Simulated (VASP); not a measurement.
```yaml
crystal:
  lattice:
    - [0.00000, 2.72352, 2.72352]
    - [2.72352, 0.00000, 2.72352]
    - [2.72352, 2.72352, 0.00000]
  atoms:
    - { symbol: V, position: [0.00000, 0.00000, 0.00000], spin: -2.0 }
    - { symbol: P, position: [0.25000, 0.25000, 0.25000], spin: 0.2 }
```

All values below come from r2SCAN meta-GGA, VASP's PBE PAW potentials (set 64) (plane waves; VASP). Numerical set-up: 400 eV cut-off, 9×9×9 Γ-centred mesh, tetrahedra with Blöchl corrections, potentials V_sv P.

**Question.** Tabulate the total density of states (states/eV per cell) against energy (eV; zero at the valence-band maximum or, without a gap, the Fermi level).

**Answer.** 
```
E (eV) | DOS (states/eV)
    -9.95 | ##################### 2.29
    -9.59 | ########### 1.24
    -9.23 |  0.00
    -8.87 |  0.00
    -8.63 |  0.00
    -8.27 |  0.00
    -7.91 |  0.00
    -7.55 |  0.00
    -7.19 |  0.00
    -6.83 |  0.00
    -6.47 |  0.00
    -6.11 |  0.00
    -5.87 |  0.00
    -5.51 |  0.00
    -5.15 |  0.00
    -4.79 |  0.00
    -4.43 |  0.04
    -4.07 | ####### 0.80
    -3.71 | ####################### 2.52
    -3.35 | ################ 1.79
    -3.11 | ###### 0.61
    -2.75 | ############# 1.42
    -2.39 | ############################ 3.08
    -2.03 | ######################### 2.78
    -1.67 | ############################## 3.34
    -1.31 |  0.00
    -0.95 | # 0.07
    -0.59 | ######################## 2.71
    -0.35 | ################ 1.78
     0.01 | ############## 1.56
     0.37 | ######### 0.96
     0.73 | ########## 1.16
     1.09 | ######## 0.89
     1.45 | ############## 1.59
     1.81 | ################# 1.88
     2.17 | ####################### 2.54
     2.41 | ########################### 2.97
     2.77 | ########################## 2.89
     3.13 | ########### 1.22
     3.49 | ############### 1.72
```
The ferromagnetic cell has an indirect gap of about 0.10 eV, which is narrower than the table's energy step and so doesn't show: the non-zero value at 0.01 eV is no sign of a metal. Within 2 eV below the valence-band maximum the largest weight inside VASP's projection spheres is V d, then P p.

The structure was generated: VP was put into the zinc blende type (F-43m), which need not be its known phase. It was relaxed first, which changed the volume by -25 %.
